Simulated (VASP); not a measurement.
# KSiCl3 (R3m) in VASP: single point with PBE

Aim: the single point of KSiCl3 with PBE.

All numbers are computed with VASP 6.6.1; they aren't measurements. Logs are shortened: lines on timing, memory, paths and dates and some standing lists are left out, and cuts for length are marked.

## Step 1: The cell of the first run

Symmetry: R3m, No. 160, trigonal system. The conventional cell has a = 7.128 Å, b = 7.128 Å, c = 11.726 Å, α = 90.00°, β = 90.00°, γ = 120.00°. K (site symmetry 3m) has 9 Cl at 3.30 to 3.85 Å within 4.3 Å. Si (site symmetry 3m) has 3 Cl at 2.24 Å within 3.0 Å. Within 3.0 Å of Cl (site symmetry m) lie 1 Si at 2.24 Å.

## Step 2: Single point, PBE

INCAR reads:

```
PREC = Accurate
ENCUT = 520
EDIFF = 1E-6
ISMEAR = 0
SIGMA = 0.01
LREAL = F
LASPH = T
NELM = 100
ALGO = Normal
ISIF = 2
LWAVE = F
LCHARG = T
GGA = PE
LELF = T
LVHAR = T
NBANDS = 25
```

KPOINTS reads:

```
Automatic mesh
0
Gamma
  6 6 6
```

POSCAR reads:

```
KSiCl3
1.0
    3.5638244429      2.0575750015      3.9087185519
   -3.5638244429      2.0575750015      3.9087185519
    0.0000000000     -4.1151500030      3.9087185519
K Si Cl
1 1 3
Direct
    1.0758825083      1.0758825083      1.0758825083
    0.5207658192      0.5207658192      0.5207658192
    0.4642230717      0.4642230717      0.9309055392
    0.4642230717      0.9309055392      0.4642230717
    0.9309055392      0.4642230717      0.4642230717
```

Potentials or basis: VASP PAW PBE potentials, release 64 (K_sv, Si, Cl).

Command:

```console
> cat potpaw_PBE.64/K_sv/POTCAR potpaw_PBE.64/Si/POTCAR potpaw_PBE.64/Cl/POTCAR > POTCAR
> mpirun -np 1 vasp_std > vasp.out
```

OUTCAR:

```text
PREC = Accurate
   ENCUT = 520
   EDIFF = 1E-6
   ISMEAR = 0
   LREAL = F
   LASPH = T
   NELM = 100
   ISIF = 2
   GGA = PE

 ion  position               nearest neighbor table
   1  0.076  0.076  0.076-
   2  0.521  0.521  0.521-   4 2.24   5 2.24   3 2.24
   3  0.464  0.464  0.931-   2 2.24
   4  0.464  0.931  0.464-   2 2.24
   5  0.931  0.464  0.464-   2 2.24

  LATTYP: Found a trigonal (rhomboedric) cell.
 ALAT       =     5.6756092417
 COS(alpha) =     0.2114347670

  Lattice vectors:

 A1 = (   3.5638244429,   2.0575750015,   3.9087185519)
 A2 = (  -3.5638244429,   2.0575750015,   3.9087185519)
 A3 = (   0.0000000000,  -4.1151500030,   3.9087185519)

Analysis of symmetry for initial positions (statically):
=====================================================================
 Subroutine PRICEL returns:
 Original cell was already a primitive cell.

 Routine SETGRP: Setting up the symmetry group for a
 trigonal (rhombohedral) supercell.

 Subroutine GETGRP returns: Found  6 space group operations
 (whereof  6 operations were pure point group operations)
 out of a pool of 12 trial point group operations.

The static configuration has the point symmetry C_3v.

Analysis of symmetry for dynamics (positions and initial velocities):
=====================================================================
 Subroutine PRICEL returns:
 Original cell was already a primitive cell.

 Routine SETGRP: Setting up the symmetry group for a
 trigonal (rhombohedral) supercell.

 Subroutine GETGRP returns: Found  6 space group operations
 (whereof  6 operations were pure point group operations)
 out of a pool of 12 trial point group operations.

The dynamic configuration has the point symmetry C_3v.

 Subroutine INISYM returns: Found  6 space group operations
 (whereof  6 operations are pure point group operations),
 and found     1 'primitive' translations

----------------------------------------------------------------------------------------

                                     Primitive cell

  volume of cell :     171.9720

  direct lattice vectors                    reciprocal lattice vectors
     3.563824443  2.057575002  3.908718552     0.140298718  0.081001503  0.085279441
    -3.563824443  2.057575002  3.908718552    -0.140298718  0.081001503  0.085279441
[... 85 lines left out ...]
   ISPIN  =      1    spin polarized calculation?
   LNONCOLLINEAR =      F non collinear calculations
   LSORBIT =      F    spin-orbit coupling
   LASPH  =      T    aspherical Exc in radial PAW
   ENCUT  =  520.0 eV  38.22 Ry    6.18 a.u.  10.55 10.55 10.55*2*pi/ulx,y,z
   NELM   =    100;   NELMIN=  2; NELMDL= -5     # of ELM steps
   EDIFF  = 0.1E-05   stopping-criterion for ELM
   LREAL  =      F    real-space projection
   EDIFFG = 0.1E-04   stopping-criterion for IOM
   NSW    =      0    number of steps for IOM
   IBRION =     -1    ionic relax: 0-MD 1-quasi-New 2-CG
   NFREE  =      0    steps in history (QN), initial steepest desc. (CG)
   ISIF   =      2    stress and relaxation
   ISYM   =      2    0-nonsym 1-usesym 2-fastsym
   POTIM  = 0.5000    time-step for ionic-motion
   TEBEG  =    0.0;   TEEND  =   0.0 temperature during run
   PSTRESS=    0.0 pullay stress
   NELECT =      34.0000    total number of electrons
   NUPDOWN=      -1.0000    fix difference up-down
   EMIN   =  10.00;   EMAX   =-10.00  energy-range for DOS
   EFERMI =   0.00;   METHOD = LEGACY
   ISMEAR =     0;   SIGMA  =   0.01  broadening in eV -4-tet -1-fermi 0-gaus
   EFERMI_NEDOS =   21; number of points for ismear=-14 and -15
   IALGO  =     38    algorithm
   IMIX   =      4    mixing-type and parameters
     AMIX     =   0.40;   BMIX     =  1.00
     AMIX_MAG =   1.60;   BMIX_MAG =  1.00
  volume/ion in A,a.u.               =      34.39       232.10
  Fermi-wavevector in a.u.,A,eV,Ry     =   0.953708  1.802246 12.375291  0.909558
  Thomas-Fermi vector in A             =   2.082387
   LORBIT       =      0    0 simple, 1 ext, 2 COOP (PROOUT), +10 PAW based schemes
   GGA     = PE    functional components
   LHFCALC =     F    Hartree Fock is set to
   AEXX    =    0.0000 exact exchange contribution
   IVDW    =     0    specifies the selected vdW correction
   LEPSILON=     F    determine dielectric tensor
   LRPA    =     F    only Hartree local field effects (RPA)
 non-spin polarized calculation
 Gauss-broadening in eV      SIGMA  =   0.01
  energy-cutoff  :      520.00
  volume of cell :      171.97
 maximum number of plane-waves:      4665
   NGX = 21   NGY = 21   NGZ = 21

 number of electron      33.9999999 magnetization

 Free energy of the ion-electron system (eV)
  ---------------------------------------------------
  ext. energy  EPLUGINS =         0.00000000
  ---------------------------------------------------
  free energy    TOTEN  =       -18.01433666 eV

  energy without entropy =      -18.01433666  energy(sigma->0) =      -18.01433666

 E-fermi :   1.1016     XC(G=0):  -6.9628

 val. band max:        0.9592614781   @ k =   0.5000   0.5000   0.5000
 cond. band min:       3.3153570241   @ k =   0.5000   0.5000   0.5000
 fundamental gap:      2.3560955459
 Fermi energy:         1.1015841257

 k-point     1 :       0.0000    0.0000    0.0000
  band No.  band energies     occupation
      1     -29.8337      2.00000
      2     -15.2957      2.00000
      3     -14.5227      2.00000
      4     -14.5227      2.00000
      5     -13.2936      2.00000
      6     -13.2874      2.00000
[... 661 lines left out ...]
     24       7.1327      0.00000
     25       7.4209      0.00000

 [... further k-points ...]
[... 5 lines left out ...]
  --------------------------------------------------------------------------------------
  -------------------------------------------------------------------------------------
  Total       -0.1150871     -0.1150871     -0.1006153      0.0000000     -0.0000000      0.0000000
  in kB       -1.0722094     -1.0722094     -0.9373829      0.0000000     -0.0000000      0.0000000
  external PRESSURE =      -1.0272672 kB  Pullay stress =       0.0000000 kB

 VOLUME and BASIS-vectors are now :
 -----------------------------------------------------------------------------
  energy-cutoff  :      520.00
  volume of cell :      171.97
      direct lattice vectors                 reciprocal lattice vectors
     3.563824443  2.057575002  3.908718552     0.140298718  0.081001503  0.085279441
    -3.563824443  2.057575002  3.908718552    -0.140298718  0.081001503  0.085279441
     0.000000000 -4.115150003  3.908718552     0.000000000 -0.162003005  0.085279441

 POSITION                                       TOTAL-FORCE (eV/Angst)
 -----------------------------------------------------------------------------------
      0.00000      0.00000      0.88981         0.000000      0.000000      0.001428
      0.00000      0.00000      6.10658         0.000000      0.000000      0.031593
      0.00000     -1.92047      7.26768         0.000000      0.018802     -0.011007
     -1.66317      0.96023      7.26768         0.016283     -0.009401     -0.011007
      1.66317      0.96023      7.26768        -0.016283     -0.009401     -0.011007
 -----------------------------------------------------------------------------------
    total drift:                               -0.000000      0.000000     -0.000337

  FREE ENERGIE OF THE ION-ELECTRON SYSTEM (eV)
  ---------------------------------------------------
  free  energy   TOTEN  =       -18.0143366554 eV

  energy  without entropy=      -18.0143366554  energy(sigma->0) =      -18.01433666
```

Wall time 91 s (1 thread of Intel Xeon 6975P-C, shared host); peak memory 0.31 GiB.

What came out:

- Free energy: -18.0143 eV
- Pressure: -0.1 GPa
- Largest force: 0.032 eV/Å
- Band gap on the k mesh: 2.36 eV, direct

Forces in eV/Å, atoms in the order of the input:
```
K    0.000  0.000  0.001
Si   0.000  0.000  0.032
Cl   0.000  0.019 -0.011
Cl   0.016 -0.009 -0.011
Cl  -0.016 -0.009 -0.011
```

A k mesh can miss the band edges.
